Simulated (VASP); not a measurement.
Level of theory: PBE GGA, VASP's PBE PAW potentials (set 64) (plane waves; VASP 6.6.1).

The input files of a VASP run:

INCAR:
```
SYSTEM = MnSb
PREC = Accurate
ENCUT = 400
EDIFF = 1E-6
NELM = 100
ALGO = Normal
LREAL = .FALSE.
LASPH = .TRUE.
ISMEAR = 1
SIGMA = 0.1
GGA = PE
LMAXMIX = 4
ISPIN = 2
MAGMOM = 3.6 3.6 0.0 0.0
LORBIT = 10
LWAVE = .FALSE.
LCHARG = .FALSE.
ISIF = 2
NUPDOWN = 7
```

File POSCAR:
```
MnSb
1
    2.1063000000    -3.6482190000     0.0000000000
    2.1063000000     3.6482190000     0.0000000000
    0.0000000000     0.0000000000     5.9058000000
Mn Sb
2 2
Direct
  0.0000000000   0.0000000000   0.5000000000
  0.0000000000   0.0000000000   0.0000000000
  0.3333330000   0.6666670000   0.2500000000
  0.6666670000   0.3333330000   0.7500000000
```

**KPOINTS**
```
Automatic mesh
0
Gamma
8 8 5
0 0 0
```

POTCAR, in this order: Mn_pv Sb (PBE.64 set). Program: vasp_std.

What VASP printed:

### OSZICAR
```
       N       E                     dE             d eps       ncg     rms          rms(c)
DAV:   1     0.262818358328E+03    0.26282E+03   -0.16753E+04  3640   0.111E+03
DAV:   2    -0.136022723890E+02   -0.27642E+03   -0.26832E+03  3232   0.335E+02
DAV:   3    -0.278032206328E+02   -0.14201E+02   -0.13817E+02  3706   0.828E+01
DAV:   4    -0.281251258720E+02   -0.32191E+00   -0.32054E+00  3524   0.119E+01
DAV:   5    -0.281311881530E+02   -0.60623E-02   -0.60613E-02  3604   0.197E+00    0.141E+01
DAV:   6    -0.292106184802E+02   -0.10794E+01   -0.34352E+01  3354   0.559E+01    0.210E+01
DAV:   7    -0.260799682584E+02    0.31307E+01   -0.10052E+01  3244   0.363E+01    0.590E+00
DAV:   8    -0.261952795992E+02   -0.11531E+00   -0.71865E-01  3324   0.436E+00    0.247E+00
DAV:   9    -0.261813327043E+02    0.13947E-01   -0.11276E-01  3360   0.273E+00    0.128E+00
DAV:  10    -0.261896356188E+02   -0.83029E-02   -0.10096E-02  3304   0.872E-01    0.798E-01
DAV:  11    -0.261920633389E+02   -0.24277E-02   -0.25152E-03  3560   0.454E-01    0.403E-01
DAV:  12    -0.261924010763E+02   -0.33774E-03   -0.19818E-03  3560   0.382E-01    0.149E-01
DAV:  13    -0.261925410033E+02   -0.13993E-03   -0.24231E-04  3214   0.122E-01    0.621E-02
DAV:  14    -0.261925899350E+02   -0.48932E-04   -0.44888E-05  3638   0.696E-02    0.218E-02
DAV:  15    -0.261925904299E+02   -0.49487E-06   -0.91031E-06  3046   0.230E-02
   1 F= -.26192590E+02 E0= -.26192581E+02  d E =-.295967E-04  mag=     7.0000
```

File OUTCAR:
```
------------------------ aborting loop because EDIFF is reached ----------------------------------------
  FORCE on cell =-STRESS in cart. coord.  units (eV):
  Direction    XX          YY          ZZ          XY          YZ          ZX
  --------------------------------------------------------------------------------------
  Total       -2.9595573     -2.9595579     -3.6576558      0.0000000      0.0000000      0.0000000
  in kB      -52.2429234    -52.2429344    -64.5659508      0.0000000      0.0000000      0.0000000
  external PRESSURE =     -56.3506029 kB  Pullay stress =       0.0000000 kB
  volume of cell :       90.76
      direct lattice vectors                 reciprocal lattice vectors
     2.106300000 -3.648219000  0.000000000     0.237383089 -0.137053176  0.000000000
     2.106300000  3.648219000  0.000000000     0.237383089  0.137053176  0.000000000
     0.000000000  0.000000000  5.905800000     0.000000000  0.000000000  0.169325070
 POSITION                                       TOTAL-FORCE (eV/Angst)
 -----------------------------------------------------------------------------------
      0.00000      0.00000      2.95290         0.000000      0.000000      0.000000
      0.00000      0.00000      0.00000         0.000000      0.000000      0.000000
      2.10630      1.21608      1.47645        -0.000000     -0.000000      0.000000
      2.10630     -1.21608      4.42935        -0.000000      0.000000     -0.000000
 -----------------------------------------------------------------------------------
    total drift:                                0.000000      0.000000      0.000000
  FREE ENERGIE OF THE ION-ELECTRON SYSTEM (eV)
  ---------------------------------------------------
  free  energy   TOTEN  =       -26.1925904299 eV

  energy  without entropy=      -26.1925608332  energy(sigma->0) =      -26.19258056

 total charge

# of ion       s       p       d       tot
------------------------------------------
    1        0.266   6.190   5.002  11.458
    2        0.266   6.190   5.002  11.458
    3        1.150   1.242   0.035   2.426
    4        1.150   1.242   0.035   2.426
--------------------------------------------------
tot          2.831  14.865  10.072  27.768

 magnetization (x)

# of ion       s       p       d       tot
------------------------------------------
    1        0.040   0.025   3.485   3.551
    2        0.040   0.025   3.485   3.551
    3        0.016  -0.156   0.005  -0.135
    4        0.016  -0.156   0.005  -0.135
--------------------------------------------------
tot          0.113  -0.262   6.982   6.832
```
(Selected blocks of OUTCAR.)

The moments were started parallel, and other spin orders were not tried in this run.

The compound is MnSb in the NiAs type structure. The cell was not relaxed at this level. The run is one of a series of settings (NUPDOWN = 7 against the base run), some of them coarse on purpose.
